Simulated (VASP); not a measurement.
Method: PBE GGA, VASP's PBE PAW potentials (set 64) (plane waves; VASP).

The input files of a VASP run:

INCAR:
```
ALGO=Normal
EDIFF=1E-6
ENCUT=400
GGA=PE
ICHARG=11
ISMEAR=0
LASPH=.True.
LCHARG=.False.
LMAXMIX=4
LREAL=.False.
LWAVE=.False.
NELM=100
PREC=Accurate
SIGMA=0.05
SYSTEM=TlI
```

### POSCAR
```
TlI
1
    2.3682717576    -6.7332159563    -0.0000000000
    2.3682717576     6.7332159563     0.0000000000
    0.0000000000    -0.0000000000     5.2895273706
Tl I
2 2
Direct
  0.3835488872   0.6164511128   0.7500000000
  0.6164511128   0.3835488872   0.2500000000
  0.1336784144   0.8663215856   0.7500000000
  0.8663215856   0.1336784144   0.2500000000
```

File KPOINTS:
```
k-points along high-symmetry lines
8
Line-mode
Reciprocal
  0.000000   0.000000   0.000000 ! GAMMA
 -0.500000   0.500000   0.000000 ! Y

 -0.500000   0.500000   0.000000 ! Y
 -0.281903   0.718097   0.000000 ! C_0

  0.281903   0.281903   0.000000 ! SIGMA_0
  0.000000   0.000000   0.000000 ! GAMMA

  0.000000   0.000000   0.000000 ! GAMMA
  0.000000   0.000000   0.500000 ! Z

  0.000000   0.000000   0.500000 ! Z
  0.281903   0.281903   0.500000 ! A_0

 -0.281903   0.718097   0.500000 ! E_0
 -0.500000   0.500000   0.500000 ! T

 -0.500000   0.500000   0.500000 ! T
 -0.500000   0.500000   0.000000 ! Y

  0.000000   0.000000   0.000000 ! GAMMA
  0.000000   0.500000   0.000000 ! S

  0.000000   0.500000   0.000000 ! S
  0.000000   0.500000   0.500000 ! R

  0.000000   0.500000   0.500000 ! R
  0.000000   0.000000   0.500000 ! Z

  0.000000   0.000000   0.500000 ! Z
 -0.500000   0.500000   0.500000 ! T
```

POTCAR, in this order: Tl_d I (PBE.64 set). Program: vasp_std. Read from the step before: CHGCAR.

Output

**OSZICAR**
```
       N       E                     dE             d eps       ncg     rms          rms(c)
DAV:   1     0.197134798187E+03    0.19713E+03   -0.16396E+04  4280   0.115E+03
DAV:   2     0.102589565744E+00   -0.19703E+03   -0.19441E+03  5224   0.245E+02
DAV:   3    -0.946507809885E+01   -0.95677E+01   -0.95582E+01  4744   0.487E+01
DAV:   4    -0.962130146069E+01   -0.15622E+00   -0.15617E+00  6008   0.684E+00
DAV:   5    -0.962319756122E+01   -0.18961E-02   -0.18959E-02  5000   0.695E-01
DAV:   6    -0.962325994520E+01   -0.62384E-04   -0.62377E-04  6168   0.992E-02
DAV:   7    -0.962326184622E+01   -0.19010E-05   -0.19010E-05  4424   0.133E-02
DAV:   8    -0.962326193176E+01   -0.85543E-07   -0.85508E-07  3848   0.254E-03
   1 F= -.96232619E+01 E0= -.96232619E+01  d E =-.264186E-12
```

OUTCAR:
```
 val. band max:        2.2172822407   @ k =  -0.5000   0.5000   0.4286

 cond. band min:       4.3899234053   @ k =  -0.5000   0.5000   0.4286



 k-point     1 :       0.0000    0.0000    0.0000
  band No.  band energies     occupation
      1      -9.2732      2.00000
      2      -9.0520      2.00000
      3      -7.9272      2.00000
      4      -7.9189      2.00000
      5      -7.8865      2.00000
      6      -7.8812      2.00000
      7      -7.8805      2.00000
      8      -7.8719      2.00000
      9      -7.8706      2.00000
     10      -7.8673      2.00000
     11      -7.8321      2.00000
     12      -7.7069      2.00000
     13      -2.0209      2.00000
     14      -1.7825      2.00000
     15      -0.2735      2.00000
     16       0.2533      2.00000
     17       1.1081      2.00000
     18       1.1739      2.00000
     19       1.2111      2.00000
     20       1.6366      2.00000
     21       6.7059      0.00000
     22       7.2527      0.00000
     23       7.2840      0.00000
     24       7.4446      0.00000

 k-point     2 :      -0.0714    0.0714    0.0000
  band No.  band energies     occupation
      1      -9.2691      2.00000
      2      -9.0533      2.00000
      3      -7.9266      2.00000
      4      -7.9190      2.00000
      5      -7.8862      2.00000
      6      -7.8815      2.00000
      7      -7.8814      2.00000
      8      -7.8716      2.00000
      9      -7.8696      2.00000
     10      -7.8683      2.00000
     11      -7.8327      2.00000
     12      -7.7102      2.00000
     13      -2.0700      2.00000
     14      -1.7756      2.00000
     15      -0.1987      2.00000
     16       0.2634      2.00000
     17       1.0669      2.00000
     18       1.1608      2.00000
     19       1.2520      2.00000
     20       1.6490      2.00000
     21       6.6516      0.00000
     22       7.2401      0.00000
     23       7.2644      0.00000
     24       7.3782      0.00000

...
```

The density is held fixed in this step, so its total energy and stress have no physical meaning. Unless said otherwise, spin-orbit coupling is left out, though it shifts the bands of the heavy elements here.

The structure comes from a computed database's TlI entry (Cmcm); how it stands against other phases isn't given here. It was relaxed first, which changed the volume by +5 %.
